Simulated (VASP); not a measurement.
Consider the following.

```
CELL_PARAMETERS angstrom
      4.27934     0.00000     0.00000
     -2.13967     3.70602     0.00000
      0.00000     0.00000     6.66786
ATOMIC_POSITIONS crystal
  As 0.33333 0.66667 0.24670
  As 0.66667 0.33333 0.75330
  Se 0.00000 0.00000 0.00000
  Se 0.33333 0.66667 0.64700
  Se 0.66667 0.33333 0.35300
```

All values below come from PBE GGA, VASP's PBE PAW potentials (set 64) (plane waves; VASP 6.6.1). Settings: 300 eV cut-off, 4×4×3 Γ-centred mesh, Gaussian smearing of 0.050 eV, potentials As Se.

Energy and stress use the plane-wave basis of the starting cell.

### Question
The ions, cell shape and volume are relaxed. What does this cell relax into?

### Answer

```
CELL_PARAMETERS angstrom
      3.82173     0.00000     0.00000
     -1.91086     3.30971     0.00000
      0.00000     0.00000     9.40502
ATOMIC_POSITIONS crystal
  As 0.33333 0.66667 0.18440
  As 0.66667 0.33333 0.81560
  Se 0.00000 0.00000 0.00000
  Se 0.33333 0.66667 0.66185
  Se 0.66667 0.33333 0.33815
```
Space group P-3m1 (164), at a tolerance of 0.03 Å.

### Question
How do energy and volume change from the first to the last step?

### Answer
The energy (σ→0) changes by -404.4 meV/atom and the volume by +12.5 %, in 39 ionic steps.

The structure was generated: As2Se3 was put into an ordered model structure, which need not be its known phase. This run relaxes it. As c grows from 6.67 to 9.41 Å in the fixed basis of the starting cell, the effective cut-off along c ends well below 300 eV, so the final cell and the energy change are rough; a fresh relaxation from the final cell at a higher cut-off would be needed to settle them. Symmetry was kept, so distortions that lower it aren't found. The k-mesh is coarse (spacing up to 0.47 per Å, 2π included), so the numbers may not be converged in it. The run is one of a series of settings (EDIFFG = -0.01, IBRION = 2, ISIF = 3, NSW = 50 against the base run), some of them coarse on purpose.
